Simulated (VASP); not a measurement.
Take BN (space group R3m), without spin-orbit terms, in VASP with PAW potentials, and its band gap. mBJ is a potential without an energy functional, so only the levels count.

Task: One run gives 6.27 eV. Which level is it?
(A) r2SCAN (starting cell)
(B) PBEsol (own cell)
(C) mBJ (TB09) (PBE cell)
(D) LDA (own cell)

Result: C, mBJ (TB09) (PBE cell).  The others give 3.94 (LDA (own cell)), 4.78 (r2SCAN (starting cell)), 4.13 (PBEsol (own cell)).

Only levels that ran to the end are used. Left out are those held back, those with too coarse a band path, GW runs whose mesh misses a band edge, hybrids' fits of cells that aren't cubic and levels without matching references; a question may draw on a part of the rest.

This BN is layered, and the cells differ mostly in layer spacing: 3.22 Å for LDA, 3.40 Å for PBEsol, 3.37 Å in the starting cell and 3.86 Å in the PBE cell, where PBE without dispersion holds the layers too loosely. The gaps' differences therefore mix the level with the spacing.

The structure comes from a computed database's BN entry (R3m); how it stands against other phases isn't given here.
